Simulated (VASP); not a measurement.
# LuAlN2 (CuAu-ordered zincblende type (invented)) (P-4m2) in VASP: further runs, part 2 of 2

VASP 6.6.1. The steps go on from the part before.

**3. Single point, PBE (strain hydro of -0.005, then relaxed in part)**

The input, INCAR:

```
SYSTEM = LuAlN2
PREC = Accurate ; ENCUT = 520
EDIFF = 1E-6 ; ISMEAR = 0
SIGMA = 0.01 ; LREAL = .FALSE.
LASPH = .TRUE. ; NELM = 60
ALGO = Normal ; ISIF = 2
LWAVE = .FALSE. ; LCHARG = .TRUE.
GGA = PE ; LELF = .TRUE.
LVHAR = .TRUE. ; NBANDS = 27
```

The input, KPOINTS:

```
Automatic mesh
0
G
  6 6 6
  0 0 0
```

The input, POSCAR:

```
LuAlN2
1.0
    3.3622545992      0.0000000000      0.0000000000
    0.0000000000      3.3622545992      0.0000000000
    0.0000000000      0.0000000000      4.7474963652
Al Lu N
1 1 2
Direct
    0.0000000000      0.0000000000      0.0000000000
    0.5000000000      0.5000000000      0.5000000000
    0.0000000000      0.5000000000      0.2112806863
    0.5000000000      0.0000000000      0.7887193137
```

Potentials or basis: VASP PAW PBE potentials, release 64 (Al, Lu, N).

On the command line:

```console
cat potpaw_PBE.64/Al/POTCAR potpaw_PBE.64/Lu/POTCAR potpaw_PBE.64/N/POTCAR > POTCAR
mpirun -np 1 vasp_std > vasp.out
```

OUTCAR:

```text
SYSTEM = LuAlN2
   PREC = Accurate
   ENCUT = 520
   EDIFF = 1E-6
   ISMEAR = 0
   LREAL = .FALSE.
   LASPH = .TRUE.
   NELM = 60
   ISIF = 2
   GGA = PE

 ion  position               nearest neighbor table
   1  0.000  0.000  0.000-   3 1.96   4 1.96   3 1.96   4 1.96   2 3.36   2 3.36   2 3.36   2 3.36
                             2 3.36   2 3.36   2 3.36   2 3.36
   2  0.500  0.500  0.500-   3 2.17   4 2.17   4 2.17   3 2.17   1 3.36   1 3.36   1 3.36   1 3.36
                             1 3.36   1 3.36   1 3.36   1 3.36
   3  0.000  0.500  0.211-   1 1.96   1 1.96   2 2.17   2 2.17
   4  0.500  0.000  0.789-   1 1.96   1 1.96   2 2.17   2 2.17

  LATTYP: Found a simple tetragonal cell.
 ALAT       =     3.3622545992
 C/A-ratio  =     1.4119978797

  Lattice vectors:

 A1 = (   3.3622545992,   0.0000000000,   0.0000000000)
 A2 = (   0.0000000000,   3.3622545992,   0.0000000000)
 A3 = (   0.0000000000,   0.0000000000,   4.7474963652)

Analysis of symmetry for initial positions (statically):
=====================================================================
 Subroutine PRICEL returns:
 Original cell was already a primitive cell.

 Routine SETGRP: Setting up the symmetry group for a
 simple tetragonal supercell.

 Subroutine GETGRP returns: Found  8 space group operations
 (whereof  8 operations were pure point group operations)
 out of a pool of 16 trial point group operations.

The static configuration has the point symmetry D_2d.

Analysis of symmetry for dynamics (positions and initial velocities):
=====================================================================
 Subroutine PRICEL returns:
 Original cell was already a primitive cell.

 Routine SETGRP: Setting up the symmetry group for a
 simple tetragonal supercell.

 Subroutine GETGRP returns: Found  8 space group operations
 (whereof  8 operations were pure point group operations)
 out of a pool of 16 trial point group operations.

The dynamic configuration has the point symmetry D_2d.

 Subroutine INISYM returns: Found  8 space group operations
 (whereof  8 operations are pure point group operations),
 and found     1 'primitive' translations

----------------------------------------------------------------------------------------

                                     Primitive cell

  volume of cell :      53.6693

  direct lattice vectors                    reciprocal lattice vectors
     3.362254599  0.000000000  0.000000000     0.297419476  0.000000000  0.000000000
     0.000000000  3.362254599  0.000000000     0.000000000  0.297419476  0.000000000
     0.000000000  0.000000000  4.747496365     0.000000000  0.000000000  0.210637339

  length of vectors
     3.362254599  3.362254599  4.747496365     0.297419476  0.297419476  0.210637339

  position of ions in fractional coordinates (direct lattice)
     0.000000000  0.000000000  0.000000000
     0.500000000  0.500000000  0.500000000
     0.000000000  0.500000000  0.211280686
     0.500000000  0.000000000  0.788719314

  ion indices of the primitive-cell ions
   primitive index   ion index
                 1           1
                 2           2
                 3           3
                 4           4

----------------------------------------------------------------------------------------

 KPOINTS: Automatic mesh

Automatic generation of k-mesh.
 Grid dimensions read from file:
 generate k-points for:    6    6    6

 Generating k-lattice:

  Cartesian coordinates                     Fractional coordinates (reciprocal lattice)
     0.049569913  0.000000000  0.000000000     0.166666667  0.000000000  0.000000000
     0.000000000  0.049569913  0.000000000     0.000000000  0.166666667  0.000000000
     0.000000000  0.000000000  0.035106223     0.000000000  0.000000000  0.166666667

  Length of vectors
     0.049569913  0.049569913  0.035106223

  Shift w.r.t. Gamma in fractional coordinates (k-lattice)
     0.000000000  0.000000000  0.000000000

 Subroutine IBZKPT returns following result:
 ===========================================

[... 35 lines left out ...]
   NSW    =      0    number of steps for IOM
   IBRION =     -1    ionic relax: 0-MD 1-quasi-New 2-CG
   NFREE  =      0    steps in history (QN), initial steepest desc. (CG)
   ISIF   =      2    stress and relaxation
   ISYM   =      2    0-nonsym 1-usesym 2-fastsym
   POTIM  = 0.5000    time-step for ionic-motion
   TEBEG  =    0.0;   TEEND  =   0.0 temperature during run
   PSTRESS=    0.0 pullay stress
   NELECT =      38.0000    total number of electrons
   NUPDOWN=      -1.0000    fix difference up-down
   EMIN   =  10.00;   EMAX   =-10.00  energy-range for DOS
   EFERMI =   0.00;   METHOD = LEGACY
   ISMEAR =     0;   SIGMA  =   0.01  broadening in eV -4-tet -1-fermi 0-gaus
   EFERMI_NEDOS =   21; number of points for ismear=-14 and -15
   IALGO  =     38    algorithm
   IMIX   =      4    mixing-type and parameters
     AMIX     =   0.40;   BMIX     =  1.00
     AMIX_MAG =   1.60;   BMIX_MAG =  1.00
  volume/ion in A,a.u.               =      13.42        90.54
  Fermi-wavevector in a.u.,A,eV,Ry     =   1.459130  2.757357 28.967638  2.129061
  Thomas-Fermi vector in A             =   2.575734
   LORBIT       =      0    0 simple, 1 ext, 2 COOP (PROOUT), +10 PAW based schemes
   GGA     = PE    functional components
   LHFCALC =     F    Hartree Fock is set to
   AEXX    =    0.0000 exact exchange contribution
   IVDW    =     0    specifies the selected vdW correction
   LEPSILON=     F    determine dielectric tensor
   LRPA    =     F    only Hartree local field effects (RPA)
 non-spin polarized calculation
 Gauss-broadening in eV      SIGMA  =   0.01
  energy-cutoff  :      520.00
  volume of cell :       53.67
 maximum number of plane-waves:      1480
 NGX is ok and might be reduce to    28
   NGX = 13   NGY = 13   NGZ = 17

 number of electron      38.0000002 magnetization

 Free energy of the ion-electron system (eV)
  ---------------------------------------------------
  ext. energy  EPLUGINS =         0.00000000
  ---------------------------------------------------
  free energy    TOTEN  =       -29.98911253 eV

  energy without entropy =      -29.98911253  energy(sigma->0) =      -29.98911253

 E-fermi :   4.1667     XC(G=0): -11.0534

 val. band max:        3.9373056794   @ k =   0.5000   0.5000   0.0000
 cond. band min:       5.4092333401   @ k =   0.0000   0.0000   0.0000
 fundamental gap:      1.4719276607
 Fermi energy:         4.1667108353

 k-point     1 :       0.0000    0.0000    0.0000
  band No.  band energies     occupation
      1     -50.1677      2.00000
      2     -21.0226      2.00000
      3     -20.8827      2.00000
      4     -20.8827      2.00000
      5     -10.4297      2.00000
      6      -8.1980      2.00000
[... 19 lines left out ...]
     26      13.2818      0.00000
     27      14.0601      0.00000
[... 667 lines left out ...]
      5      -9.0581      2.00000
      6      -8.8084      2.00000
[... 19 lines left out ...]
     26      12.8969      0.00000
     27      13.7530      0.00000

 [... further k-points ...]
[... 5 lines left out ...]
  --------------------------------------------------------------------------------------
  -------------------------------------------------------------------------------------
  Total        0.9349077      0.9349077      0.9879176      0.0000000      0.0000000      0.0000000
  in kB       27.9095928     27.9095928     29.4920859      0.0000000      0.0000000      0.0000000
  external PRESSURE =      28.4370905 kB  Pullay stress =       0.0000000 kB

 VOLUME and BASIS-vectors are now :
 -----------------------------------------------------------------------------
  energy-cutoff  :      520.00
  volume of cell :       53.67
      direct lattice vectors                 reciprocal lattice vectors
     3.362254599  0.000000000  0.000000000     0.297419476  0.000000000  0.000000000
     0.000000000  3.362254599  0.000000000     0.000000000  0.297419476  0.000000000
     0.000000000  0.000000000  4.747496365     0.000000000  0.000000000  0.210637339

 POSITION                                       TOTAL-FORCE (eV/Angst)
 -----------------------------------------------------------------------------------
      0.00000      0.00000      0.00000         0.000000      0.000000      0.000000
      1.68113      1.68113      2.37375         0.000000     -0.000000      0.000000
      0.00000      1.68113      1.00305         0.000000      0.000000     -0.097621
      1.68113      0.00000      3.74444         0.000000      0.000000      0.097621
 -----------------------------------------------------------------------------------
    total drift:                                0.000000      0.000000      0.000000

  FREE ENERGIE OF THE ION-ELECTRON SYSTEM (eV)
  ---------------------------------------------------
  free  energy   TOTEN  =       -29.9891125283 eV

  energy  without entropy=      -29.9891125283  energy(sigma->0) =      -29.98911253
```

OSZICAR:

```text
N       E                     dE             d eps       ncg     rms          rms(c)
DAV:   1     0.232561177653E+03    0.23256E+03   -0.15784E+04  3096   0.419E+03
DAV:   2    -0.325479620908E+01   -0.23582E+03   -0.22287E+03  2598   0.570E+02
DAV:   3    -0.337847018618E+02   -0.30530E+02   -0.29965E+02  2603   0.124E+02
DAV:   4    -0.357767341006E+02   -0.19920E+01   -0.19782E+01  3471   0.273E+01
DAV:   5    -0.358407625153E+02   -0.64028E-01   -0.63923E-01  2951   0.405E+00    0.149E+01
DAV:   6    -0.298580277082E+02    0.59827E+01   -0.18778E+01  3540   0.658E+01    0.559E+00
DAV:   7    -0.300179864548E+02   -0.15996E+00   -0.28235E+00  3297   0.261E+01    0.378E+00
DAV:   8    -0.300164466776E+02    0.15398E-02   -0.63365E-01  3366   0.934E+00    0.107E+00
DAV:   9    -0.299868609235E+02    0.29586E-01   -0.13758E-01  3689   0.728E+00    0.358E-01
DAV:  10    -0.299888168086E+02   -0.19559E-02   -0.19966E-02  3093   0.131E+00    0.146E-01
DAV:  11    -0.299891050906E+02   -0.28828E-03   -0.77805E-04  3356   0.361E-01    0.490E-02
DAV:  12    -0.299891125192E+02   -0.74286E-05   -0.67464E-05  3352   0.112E-01    0.164E-02
DAV:  13    -0.299891134689E+02   -0.94969E-06   -0.48432E-05  2711   0.440E-02    0.898E-03
DAV:  14    -0.299891125283E+02    0.94060E-06   -0.73302E-06  2989   0.227E-02
   1 F= -.29989113E+02 E0= -.29989113E+02  d E =0.000000E+00
```

stdout:

```text
POSCAR found type information on POSCAR AlLuN
 POSCAR found :  3 types and       4 ions
 scaLAPACK will be used
 LDA part: xc-table for (Slater+PW92), standard interpolation
 POSCAR, INCAR and KPOINTS ok, starting setup
 FFT: planning ... GRIDC
 FFT: planning ... GRID_SOFT
 FFT: planning ... GRID
 WAVECAR not read
 entering main loop
```

Run time: 42 s. Hardware: 1 thread of AMD EPYC 9R45 (Zen 5), shared host; peak memory 0.19 GiB.

What came out:

```
Free energy            : -29.9891 eV
Pressure               : 2.8 GPa
Largest force          : 0.098 eV/Å
Band gap on the k mesh : 1.47 eV, indirect (least direct gap 2.74 eV)
```

Forces in eV/Å, atoms in the order of the input:
```
Al   0.000  0.000  0.000
Lu   0.000  0.000  0.000
N    0.000  0.000 -0.098
N    0.000  0.000  0.098
```

Caveat: the cell differs from its parent crystal (strain hydro of -0.005, then relaxed in part); spin-orbit coupling is left out, which moves the levels of the heavy elements.

**4. Relaxation of cell and atoms, PBE**

This run uses another cell than the first one, of 16.45 Å³/atom, 1.205 times its volume.

The input, INCAR:

```
SYSTEM = LuAlN2
PREC     = Accurate       ! precision mode
ENCUT    = 600            ! plane-wave cutoff, eV
EDIFF    = 1E-6           ! SCF threshold, eV
ISMEAR   = 0              ! smearing method
SIGMA    = 0.1            ! smearing width, eV
LREAL    = .False.        ! projectors in reciprocal space
LASPH    = .True.         ! aspherical terms in the spheres
NELM     = 60             ! most SCF steps
ALGO     = Normal         ! electronic algorithm
ISIF     = 3              ! what is computed and relaxed
LWAVE    = .False.        ! write WAVECAR
LCHARG   = .False.        ! write CHGCAR
GGA      = PE             ! functional
IBRION   = 2              ! ionic algorithm
NSW      = 100            ! ionic steps
EDIFFG   = -0.05          ! ionic threshold
```

The input, KPOINTS:

```
Automatic mesh
0
Gamma
  6 6 4
  0 0 0
```

The input, POSCAR:

```
LuAlN2
1.0
    3.5969100000      0.0000000000      0.0000000000
    0.0000000000      3.5969100000      0.0000000000
    0.0000000000      0.0000000000      5.0868000000
Al Lu N
1 1 2
Direct
    0.0000000000      0.0000000000      0.0000000000
    0.5000000000      0.5000000000      0.5000000000
    0.0000000000      0.5000000000      0.2500000000
    0.5000000000      0.0000000000      0.7500000000
```

On the command line:

```console
cat potpaw_PBE.64/Al/POTCAR potpaw_PBE.64/Lu/POTCAR potpaw_PBE.64/N/POTCAR > POTCAR
mpirun -np 1 vasp_std > vasp.out
```

Wall time 4 min (1 thread of AMD EPYC 9R45 (Zen 5), shared host); peak memory 0.22 GiB.

It converged, with:

```yaml
Free_energy: -30.0141 eV
Relaxed_volume: 13.65 Å³/atom
Relaxed_cell: a = 3.381 Å, b = 3.381 Å, c = 4.775 Å, α = 90.00°, β = 90.00°, γ = 90.00°
Space_group_after_relaxing_to_0.05_Å: P-4m2 (No. 115)
Energy_gained_by_relaxing: 278.3 meV/atom
Ionic_steps: 7
Pressure_after_relaxing: 0.1 GPa
Largest_force_after_relaxing: 0.032 eV/Å
Band_gap_on_the_k_mesh: 1.46 eV, indirect (least direct gap 2.69 eV)
```

Forces on the atoms (eV/Å):
```
Al   0.000  0.000  0.000
Lu   0.000  0.000  0.000
N    0.000  0.000 -0.032
N    0.000  0.000  0.032
```

Step by step:
| step | energy change (eV) | largest force (eV/Å) | pressure (GPa) | volume (Å³) |
| --- | --- | --- | --- | --- |
| 1 | 0.0000 | 2.1441 | -14.77 | 65.81 |
| 2 | -0.8710 | 2.0930 | 9.10 | 52.39 |
| 3 | -0.8853 | 2.1443 | 6.13 | 53.50 |
| 4 | -1.0767 | 0.7134 | 2.72 | 53.46 |
| 5 | -1.1020 | 0.0006 | 3.14 | 53.47 |
| 6 | -1.1081 | 0.0524 | -1.49 | 55.38 |
| 7 | -1.1132 | 0.0319 | 0.10 | 54.58 |

Final structure:
```cif
data_structure
_symmetry_space_group_name_H-M 'P 1'
_symmetry_Int_Tables_number 1
_cell_length_a 3.3809
_cell_length_b 3.3809
_cell_length_c 4.7751
_cell_angle_alpha 90.000
_cell_angle_beta 90.000
_cell_angle_gamma 90.000
_cell_volume 54.58
loop_
_atom_site_label
_atom_site_type_symbol
_atom_site_fract_x
_atom_site_fract_y
_atom_site_fract_z
_atom_site_occupancy
Al1 Al 0.00000 0.00000 0.00000 1
Lu1 Lu 0.50000 0.50000 0.50000 1
N1 N 0.00000 0.50000 0.21118 1
N2 N 0.50000 0.00000 0.78882 1
```

Levels at points of the mesh, in eV from the valence-band top:
| k point | band 15 | band 16 | band 17 | band 18 | band 19 | band 20 | band 21 | band 22 | band 23 |
| --- | --- | --- | --- | --- | --- | --- | --- | --- | --- |
| (0.00, 0.00, 0.00) | -1.99 | -1.99 | -1.55 | -1.23 | -1.23 | 1.46 | 1.50 | 5.33 | 7.07 |
| (0.50, 0.00, 0.00) | -2.77 | -1.97 | -1.65 | -1.45 | -0.90 | 3.71 | 4.89 | 5.52 | 5.73 |
| (0.50, 0.50, 0.00) | -2.70 | -2.21 | -2.04 | -2.04 | 0.00 | 2.95 | 3.20 | 3.20 | 8.10 |
| (0.00, 0.00, 0.50) | -2.79 | -2.53 | -2.53 | -0.54 | -0.54 | 3.78 | 3.90 | 4.21 | 6.61 |
| (0.50, 0.00, 0.50) | -2.85 | -1.88 | -1.28 | -1.09 | -1.06 | 3.88 | 5.02 | 5.45 | 6.06 |
| (0.50, 0.50, 0.50) | -2.80 | -1.98 | -1.67 | -1.67 | -1.47 | 2.93 | 2.93 | 4.43 | 7.69 |

Caveat: the volume moved by over 15 % at a fixed basis, so the end points are rough; spin-orbit coupling is left out, which moves the levels of the heavy elements; the relaxation stopped at a loose force limit of 0.05 eV/Å, so its end isn't a converged minimum. A k mesh can miss the band edges.

**5. Relaxation of the atoms, PBE (strain hydro of -0.005)**

The input, INCAR:

```
  PREC = Accurate
  ENCUT = 520
  EDIFF = 1E-7
  ISMEAR = 0
  SIGMA = 0.01
  LREAL = F
  LASPH = T
  NELM = 60
  ALGO = Normal
  ISIF = 2
  LWAVE = F
  LCHARG = F
  GGA = PE
  IBRION = 2
  NSW = 50
  EDIFFG = -0.002
```

The input, KPOINTS:

```
regular mesh
0
Gamma
  6 6 6
```

The input, POSCAR:

```
LuAlN2
1.0
    3.3622545992      0.0000000000      0.0000000000
    0.0000000000      3.3622545992      0.0000000000
    0.0000000000      0.0000000000      4.7474963652
Al Lu N
1 1 2
Direct
    0.0000000000      0.0000000000      0.0000000000
    0.5000000000      0.5000000000      0.5000000000
    0.0000000000      0.5000000000      0.2117702071
    0.5000000000      0.0000000000      0.7882297929
```

On the command line:

```console
cat potpaw_PBE.64/Al/POTCAR potpaw_PBE.64/Lu/POTCAR potpaw_PBE.64/N/POTCAR > POTCAR
mpirun -np 1 vasp_std > vasp.out
```

Run time: 64 s. Hardware: 1 thread of AMD EPYC 9R45 (Zen 5), shared host; peak memory 0.19 GiB.

Results (log left out):

| Quantity | Value |
| --- | --- |
| Free energy | -29.9896 eV |
| Energy gained by relaxing | 0.3 meV/atom |
| Ionic steps | 3 |
| Pressure after relaxing | 2.7 GPa |
| Band gap on the k mesh | 1.45 eV, indirect (least direct gap 2.72 eV) |

Step by step:
```
step  energy change (eV)  largest force (eV/Å)  pressure (GPa)
   1              0.0000                0.1449            2.84
   2             -0.0010                0.0021            2.70
   3             -0.0010                0.0003            2.71
```

Final structure:
```
Al Lu N
1.0
     3.36225    0.00000    0.00000
     0.00000    3.36225    0.00000
     0.00000    0.00000    4.74750
Al Lu N
1 1 2
Direct
  0.00000 0.00000 0.00000
  0.50000 0.50000 0.50000
  0.00000 0.50000 0.21028
  0.50000 0.00000 0.78972
```

Levels at points of the mesh, in eV from the valence-band top:
```csv
k point,band 16,band 17,band 18,band 19,band 20,band 21,band 22,band 23
"(0.00, 0.00, 0.00)",-2.04,-1.60,-1.27,-1.27,1.45,1.50,5.35,7.11
"(0.50, 0.00, 0.00)",-2.02,-1.67,-1.49,-0.94,3.70,4.90,5.60,5.73
"(0.50, 0.50, 0.00)",-2.23,-2.10,-2.10,0.00,2.93,3.22,3.22,8.19
"(0.00, 0.00, 0.50)",-2.58,-2.58,-0.56,-0.56,3.80,3.90,4.19,6.76
"(0.50, 0.00, 0.50)",-1.93,-1.32,-1.14,-1.10,3.91,5.02,5.46,6.13
"(0.50, 0.50, 0.50)",-2.05,-1.71,-1.71,-1.49,2.91,2.91,4.41,7.76
```

Caveat: the cell differs from its parent crystal (strain hydro of -0.005); spin-orbit coupling is left out, which moves the levels of the heavy elements. A k mesh can miss the band edges.

**6. Overview**

```csv
task,cell,k mesh,cutoff (eV),smearing,gap on the mesh (eV),pressure (GPa),largest force (eV/Å)
single point,"a = 3.383, b = 3.383, c = 4.772 Å, 4 atoms",6 × 6 × 4,520,gaussian 0.1 eV,1.46,0.1,0.08
single point,"a = 3.362, b = 3.362, c = 4.747 Å, 4 atoms",6 × 6 × 6,520,gaussian 0.01 eV,1.47,2.8,0.10
relaxation of cell and atoms,"relaxed from a = 3.597, b = 3.597, c = 5.087 Å, 4 atoms",6 × 6 × 4,600,gaussian 0.1 eV,1.46,0.1,0.03
relaxation of the atoms,"atoms relaxed from a = 3.362, b = 3.362, c = 4.747 Å, 4 atoms",6 × 6 × 6,520,gaussian 0.01 eV,1.45,2.7,-
```

Alike in all rows: level PBE; potentials or basis VASP PAW PBE potentials, release 64 (Al, Lu, N); no spin polarisation.

Caveats: spin-orbit coupling is left out, which moves the levels of the heavy elements; the volume moved by over 15 % at a fixed basis, so the end points are rough (some runs); the relaxation stopped at a loose force limit of 0.05 eV/Å, so its end isn't a converged minimum (some runs).

Total energies depend on the potentials used, so only differences within one code and one set of settings carry meaning.
